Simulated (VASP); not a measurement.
# AlPd (Fm-3m) in VASP: further runs

The runs below take AlPd through relaxation of cell and atoms, single point, with PBE.

Everything below comes from runs of VASP 6.6.1. Logs are shortened: lines on timing, memory, paths and dates and some standing lists are left out, and cuts for length are marked.

## 1. The cell of the first run

The structure is cubic, space group Fm-3m (No. 225). Conventional cell: a = 5.173 Å, b = 5.173 Å, c = 5.173 Å, α = 90.00°, β = 90.00°, γ = 90.00°. Al (site symmetry m-3m) has 6 Pd at 2.59 Å within 3.4 Å. Within 3.4 Å of Pd (site symmetry m-3m) lie 6 Al at 2.59 Å.

The cell was generated, and may not be a known phase.

## 2. Relaxation of cell and atoms, PBE

The input, INCAR:

```
SYSTEM = AlPd
  PREC = Accurate
  ENCUT = 500
  EDIFF = 1E-7
  ISMEAR = 0
  SIGMA = 0.1
  LREAL = .FALSE.
  LASPH = .TRUE.
  NELM = 120
  ALGO = Normal
  ISIF = 3
  LWAVE = .FALSE.
  LCHARG = .FALSE.
  GGA = PE
  IBRION = 2
  NSW = 100
  EDIFFG = -0.01
  GGA_COMPAT = .FALSE.
  NELMIN = 4
```

The input, KPOINTS:

```
Automatic mesh
0
G
  18 18 18
  0 0 0
```

The input, POSCAR:

```
AlPd
1.0
    0.0000000000      2.5864281400      2.5864281400
    2.5864281400      0.0000000000      2.5864281400
    2.5864281400      2.5864281400      0.0000000000
Al Pd
1 1
Direct
    0.0000000000      0.0000000000      0.0000000000
    0.5000000000      0.5000000000      0.5000000000
```

Potentials or basis: VASP PAW PBE potentials, release 64 (Al, Pd).

On the command line:

```sh
cat potpaw_PBE.64/Al/POTCAR potpaw_PBE.64/Pd/POTCAR > POTCAR
mpirun -np 1 vasp_std > vasp.out
```

OUTCAR:

```text
SYSTEM = AlPd
   PREC = Accurate
   ENCUT = 500
   EDIFF = 1E-7
   ISMEAR = 0
   LREAL = .FALSE.
   LASPH = .TRUE.
   NELM = 120
   ISIF = 3
   GGA = PE
   IBRION = 2
   NSW = 100
   EDIFFG = -0.01
   NELMIN = 4

 ion  position               nearest neighbor table
   1  0.000  0.000  0.000-   2 2.59   2 2.59   2 2.59   2 2.59   2 2.59   2 2.59
   2  0.500  0.500  0.500-   1 2.59   1 2.59   1 2.59   1 2.59   1 2.59   1 2.59

  LATTYP: Found a face centered cubic cell.
 ALAT       =     5.1728562800

  Lattice vectors:

 A1 = (   0.0000000000,   2.5864281400,   2.5864281400)
 A2 = (   2.5864281400,   0.0000000000,   2.5864281400)
 A3 = (   2.5864281400,   2.5864281400,   0.0000000000)

Analysis of symmetry for initial positions (statically):
=====================================================================
 Subroutine PRICEL returns:
 Original cell was already a primitive cell.

 Routine SETGRP: Setting up the symmetry group for a
 face centered cubic supercell.

 Subroutine GETGRP returns: Found 48 space group operations
 (whereof 48 operations were pure point group operations)
 out of a pool of 48 trial point group operations.

The static configuration has the point symmetry O_h .

Analysis of symmetry for dynamics (positions and initial velocities):
=====================================================================
 Subroutine PRICEL returns:
 Original cell was already a primitive cell.

 Routine SETGRP: Setting up the symmetry group for a
 face centered cubic supercell.

 Subroutine GETGRP returns: Found 48 space group operations
 (whereof 48 operations were pure point group operations)
 out of a pool of 48 trial point group operations.

The dynamic configuration has the point symmetry O_h .

 Subroutine INISYM returns: Found 48 space group operations
 (whereof 48 operations are pure point group operations),
 and found     1 'primitive' translations

----------------------------------------------------------------------------------------

                                     Primitive cell

  volume of cell :      34.6044

  direct lattice vectors                    reciprocal lattice vectors
     0.000000000  2.586428140  2.586428140    -0.193316796  0.193316796  0.193316796
     2.586428140  0.000000000  2.586428140     0.193316796 -0.193316796  0.193316796
     2.586428140  2.586428140  0.000000000     0.193316796  0.193316796 -0.193316796

  length of vectors
     3.657761754  3.657761754  3.657761754     0.334834512  0.334834512  0.334834512

  position of ions in fractional coordinates (direct lattice)
     0.000000000  0.000000000  0.000000000
     0.500000000  0.500000000  0.500000000

  ion indices of the primitive-cell ions
   primitive index   ion index
                 1           1
                 2           2

----------------------------------------------------------------------------------------

 KPOINTS: Automatic mesh

Automatic generation of k-mesh.
 Grid dimensions read from file:
 generate k-points for:   18   18   18

 Generating k-lattice:

  Cartesian coordinates                     Fractional coordinates (reciprocal lattice)
    -0.010739822  0.010739822  0.010739822     0.055555556  0.000000000  0.000000000
     0.010739822 -0.010739822  0.010739822     0.000000000  0.055555556  0.000000000
     0.010739822  0.010739822 -0.010739822     0.000000000  0.000000000  0.055555556

  Length of vectors
     0.018601917  0.018601917  0.018601917

  Shift w.r.t. Gamma in fractional coordinates (k-lattice)
     0.000000000  0.000000000  0.000000000

 Subroutine IBZKPT returns following result:
 ===========================================

 Found    195 irreducible k-points:

 Following reciprocal coordinates:
            Coordinates               Weight
  0.000000  0.000000  0.000000      1.000000
  0.055556  0.000000  0.000000      8.000000
  0.111111  0.000000  0.000000      8.000000
  0.166667  0.000000  0.000000      8.000000
  0.222222  0.000000  0.000000      8.000000
  0.277778  0.000000  0.000000      8.000000
[... 16 lines left out ...]
 -0.277778  0.055556  0.000000     24.000000
 -0.222222  0.055556  0.000000     24.000000
 [... further k-points ...]
   k-points           NKPTS =    195   k-points in BZ     NKDIM =    195   number of bands    NBANDS=     10
   number of dos      NEDOS =    301   number of ions     NIONS =      2
   total plane-waves  NPLWV =  21952
   dimension x,y,z NGX =    28 NGY =   28 NGZ =   28
   dimension x,y,z NGXF=    56 NGYF=   56 NGZF=   56
   ions per type =               1   1
   NGX,Y,Z   is equivalent  to a cutoff of  12.73, 12.73, 12.73 a.u.
   NGXF,Y,Z  is equivalent  to a cutoff of  25.45, 25.45, 25.45 a.u.
 SYSTEM =  AlPd
   PREC   = accura    normal or accurate (medium, high low for compatibility)
   ISTART =      0    job   : 0-new  1-cont  2-samecut
   ICHARG =      2    charge: 1-file 2-atom 10-const
   ISPIN  =      1    spin polarized calculation?
   LNONCOLLINEAR =      F non collinear calculations
   LSORBIT =      F    spin-orbit coupling
   LASPH  =      T    aspherical Exc in radial PAW
   ENCUT  =  500.0 eV  36.75 Ry    6.06 a.u.   6.67  6.67  6.67*2*pi/ulx,y,z
   NELM   =    120;   NELMIN=  4; NELMDL= -5     # of ELM steps
   EDIFF  = 0.1E-06   stopping-criterion for ELM
   LREAL  =      F    real-space projection
   EDIFFG = -.1E-01   stopping-criterion for IOM
   NSW    =    100    number of steps for IOM
   IBRION =      2    ionic relax: 0-MD 1-quasi-New 2-CG
   NFREE  =      1    steps in history (QN), initial steepest desc. (CG)
   ISIF   =      3    stress and relaxation
   ISYM   =      2    0-nonsym 1-usesym 2-fastsym
   POTIM  = 0.5000    time-step for ionic-motion
   TEBEG  =    0.0;   TEEND  =   0.0 temperature during run
   PSTRESS=    0.0 pullay stress
   NELECT =      13.0000    total number of electrons
   NUPDOWN=      -1.0000    fix difference up-down
   EMIN   =  10.00;   EMAX   =-10.00  energy-range for DOS
   EFERMI =   0.00;   METHOD = LEGACY
   ISMEAR =     0;   SIGMA  =   0.10  broadening in eV -4-tet -1-fermi 0-gaus
   EFERMI_NEDOS =   21; number of points for ismear=-14 and -15
   IALGO  =     38    algorithm
   IMIX   =      4    mixing-type and parameters
     AMIX     =   0.40;   BMIX     =  1.00
     AMIX_MAG =   1.60;   BMIX_MAG =  1.00
  volume/ion in A,a.u.               =      17.30       116.76
  Fermi-wavevector in a.u.,A,eV,Ry     =   1.181260  2.232258 18.985235  1.395375
  Thomas-Fermi vector in A             =   2.317537
   LORBIT       =      0    0 simple, 1 ext, 2 COOP (PROOUT), +10 PAW based schemes
   GGA     = PE    functional components
   LHFCALC =     F    Hartree Fock is set to
   AEXX    =    0.0000 exact exchange contribution
   IVDW    =     0    specifies the selected vdW correction
   LEPSILON=     F    determine dielectric tensor
   LRPA    =     F    only Hartree local field effects (RPA)
 conjugate gradient relaxation of ions
 non-spin polarized calculation
 Gauss-broadening in eV      SIGMA  =   0.10
  energy-cutoff  :      500.00
  volume of cell :       34.60
 maximum number of plane-waves:       901
   NGX = 13   NGY = 13   NGZ = 13

--------------------------------------- Ionic step        1  -------------------------------------------

 number of electron      13.0000002 magnetization

 Free energy of the ion-electron system (eV)
  ---------------------------------------------------
  ext. energy  EPLUGINS =         0.00000000
  ---------------------------------------------------
  free energy    TOTEN  =        -9.79991779 eV

  energy without entropy =       -9.79669701  energy(sigma->0) =       -9.79830740

------------------------ aborting loop because EDIFF is reached ----------------------------------------

  FORCE on cell =-STRESS in cart. coord.  units (eV):
  Direction    XX          YY          ZZ          XY          YZ          ZX
  --------------------------------------------------------------------------------------
  -------------------------------------------------------------------------------------
  Total       -0.5571503     -0.5571503     -0.5571503     -0.0000000      0.0000000     -0.0000000
  in kB      -25.7959587    -25.7959587    -25.7959587     -0.0000000      0.0000000     -0.0000000
  external PRESSURE =     -25.7959587 kB  Pullay stress =       0.0000000 kB

 VOLUME and BASIS-vectors are now :
 -----------------------------------------------------------------------------
  energy-cutoff  :      500.00
  volume of cell :       34.60
      direct lattice vectors                 reciprocal lattice vectors
     0.000000000  2.586428140  2.586428140    -0.193316796  0.193316796  0.193316796
     2.586428140  0.000000000  2.586428140     0.193316796 -0.193316796  0.193316796
     2.586428140  2.586428140  0.000000000     0.193316796  0.193316796 -0.193316796
[... 37 lines left out ...]
 POSITION                                       TOTAL-FORCE (eV/Angst)
 -----------------------------------------------------------------------------------
      2.55167     -0.00000      2.55167         0.000000      0.000000      0.000000
      2.55167      2.55167      2.55167        -0.000000     -0.000000     -0.000000
 -----------------------------------------------------------------------------------
    total drift:                                0.000000      0.000000      0.000000

  FREE ENERGIE OF THE ION-ELECTRON SYSTEM (eV)
  ---------------------------------------------------
  free  energy   TOTEN  =        -9.8040761577 eV

  energy  without entropy=       -9.8012183300  energy(sigma->0) =       -9.80264724

--------------------------------------- Ionic step        3  -------------------------------------------

 number of electron      13.0000003 magnetization

 Free energy of the ion-electron system (eV)
  ---------------------------------------------------
  ext. energy  EPLUGINS =         0.00000000
  ---------------------------------------------------
  free energy    TOTEN  =        -9.80695444 eV

  energy without entropy =       -9.80396274  energy(sigma->0) =       -9.80545859

 E-fermi :   8.2068     XC(G=0): -11.1375

 val. band max:        8.2066104679   @ k =  -0.2778   0.5000   0.2222
 cond. band min:       8.2080023104   @ k =  -0.2778   0.4444   0.1667
 fundamental gap:      0.0013918425
 Fermi energy:         8.2067745864

 k-point     1 :       0.0000    0.0000    0.0000
  band No.  band energies     occupation
      1      -1.0156      2.00000
      2       4.5579      2.00000
      3       4.5579      2.00000
      4       4.5579      2.00000
      5       4.5930      2.00000
      6       4.5930      2.00000
      7      13.6667      0.00000
      8      13.6667      0.00000
      9      13.6667      0.00000
     10      18.1267      0.00000

 k-point     2 :       0.0556    0.0000    0.0000
  band No.  band energies     occupation
      1      -0.9591      2.00000
      2       4.5387      2.00000
      3       4.5588      2.00000
      4       4.5588      2.00000
      5       4.5943      2.00000
      6       4.5943      2.00000
      7      13.3897      0.00000
      8      13.7054      0.00000
      9      13.7054      0.00000
     10      17.8023      0.00000
[... 274 lines left out ...]
 k-point    24 :      -0.2222    0.0556    0.0000
  band No.  band energies     occupation
      1       0.0621      2.00000
      2       4.2078      2.00000
      3       4.2499      2.00000
      4       4.2936      2.00000
      5       4.9038      2.00000
      6       5.0268      2.00000
      7      10.2582      0.00000
      8      13.3630      0.00000
      9      14.9070      0.00000
     10      16.3564      0.00000

 [... further k-points ...]

------------------------ aborting loop because EDIFF is reached ----------------------------------------

  FORCE on cell =-STRESS in cart. coord.  units (eV):
  Direction    XX          YY          ZZ          XY          YZ          ZX
  --------------------------------------------------------------------------------------
  -------------------------------------------------------------------------------------
  Total        0.0005425      0.0005425      0.0005425     -0.0000000     -0.0000000     -0.0000000
  in kB        0.0257502      0.0257502      0.0257502     -0.0000000     -0.0000000     -0.0000000
  external PRESSURE =       0.0257502 kB  Pullay stress =       0.0000000 kB

 VOLUME and BASIS-vectors are now :
 -----------------------------------------------------------------------------
  energy-cutoff  :      500.00
  volume of cell :       33.75
      direct lattice vectors                 reciprocal lattice vectors
    -0.000000000  2.565024505  2.565024505    -0.194929912  0.194929912  0.194929912
     2.565024505 -0.000000000  2.565024505     0.194929912 -0.194929912  0.194929912
     2.565024505  2.565024505 -0.000000000     0.194929912  0.194929912 -0.194929912

 POSITION                                       TOTAL-FORCE (eV/Angst)
 -----------------------------------------------------------------------------------
      0.00000      0.00000      0.00000         0.000000     -0.000000     -0.000000
      2.56502      2.56502      2.56502        -0.000000      0.000000      0.000000
 -----------------------------------------------------------------------------------
    total drift:                                0.000000      0.000000      0.000000

  FREE ENERGIE OF THE ION-ELECTRON SYSTEM (eV)
  ---------------------------------------------------
  free  energy   TOTEN  =        -9.8069544369 eV

  energy  without entropy=       -9.8039627379  energy(sigma->0) =       -9.80545859

 reached required accuracy - stopping structural energy minimisation
```

It took 3.2 min on 1 thread of Intel Xeon 8481C, shared host; peak memory 0.23 GiB.

What came out:

| Property | Result |
| --- | --- |
| Free energy | -9.8070 eV |
| Relaxed volume | 16.88 Å³/atom |
| Relaxed cell | a = 3.627 Å, b = 3.627 Å, c = 3.627 Å, α = 60.00°, β = 60.00°, γ = 60.00° |
| Space group after relaxing (to 0.1 Å) | Fm-3m (No. 225) |
| Energy gained by relaxing | 3.5 meV/atom |
| Ionic steps | 3 |
| Pressure after relaxing | 0.0 GPa |
| Band gap on the k mesh | zero (an odd number of electrons rules out a gap without spin polarisation) |

Step by step:
| step | energy change (eV) | largest force (eV/Å) | pressure (GPa) | volume (Å³) |
| --- | --- | --- | --- | --- |
| 1 | 0.0000 | 0.0000 | -2.58 | 34.60 |
| 2 | -0.0042 | 0.0000 | 1.79 | 33.23 |
| 3 | -0.0070 | 0.0000 | 0.00 | 33.75 |

Final structure:
```xyz
2
Lattice="0.0000 2.5650 2.5650 2.5650 0.0000 2.5650 2.5650 2.5650 0.0000" Properties=species:S:1:pos:R:3 pbc="T T T"
Al    0.0000    0.0000    0.0000
Pd    2.5650    2.5650    2.5650
```

## 3. Single point, PBE

This run uses another cell than the first one, of 16.87 Å³/atom.

The input, INCAR:

```
  PREC = Accurate
  ENCUT = 500
  EDIFF = 1E-6
  ISMEAR = 0
  SIGMA = 0.1
  LREAL = F
  LASPH = T
  NELM = 120
  ALGO = Normal
  ISIF = 2
  LWAVE = F
  LCHARG = F
  GGA = PE
  NBANDS = 14
  GGA_COMPAT = F
```

The input, KPOINTS:

```
Automatic mesh
0
Gamma
  18 18 18
```

The input, POSCAR:

```
AlPd
1.0
    0.0000000000      2.5647910441      2.5647910441
    2.5647910441      0.0000000000      2.5647910441
    2.5647910441      2.5647910441      0.0000000000
Al Pd
1 1
Direct
    0.0000000000      0.0000000000      0.0000000000
    0.5000000000      0.5000000000      0.5000000000
```

Potentials or basis: VASP PAW PBE potentials, release 64 (Al, Pd).

On the command line:

```sh
cat potpaw_PBE.64/Al/POTCAR potpaw_PBE.64/Pd/POTCAR > POTCAR
mpirun -np 1 vasp_std > vasp.out
```

It took 69 s on 1 thread of Intel Xeon 8481C, shared host; peak memory 0.23 GiB.

The run converged. Its results:

* Free energy: -9.8068 eV
* Pressure: 0.1 GPa
* Band gap on the k mesh: zero (an odd number of electrons rules out a gap without spin polarisation)

Levels at points of the mesh, in eV from the Fermi level:
| k point | band 2 | band 3 | band 4 | band 5 | band 6 | band 7 | band 8 | band 9 | band 10 | band 11 |
| --- | --- | --- | --- | --- | --- | --- | --- | --- | --- | --- |
| (0.00, 0.00, 0.00) | -3.65 | -3.65 | -3.65 | -3.62 | -3.62 | 5.46 | 5.46 | 5.46 | 9.92 | 10.97 |
| (0.50, 0.00, 0.00) | -5.15 | -4.25 | -4.25 | -2.75 | -2.75 | -1.27 | 6.65 | 6.65 | 6.78 | 7.85 |
| (0.50, 0.50, 0.00) | -4.48 | -3.20 | -3.01 | -2.51 | -2.51 | -0.20 | 1.46 | 1.46 | 5.44 | 7.44 |
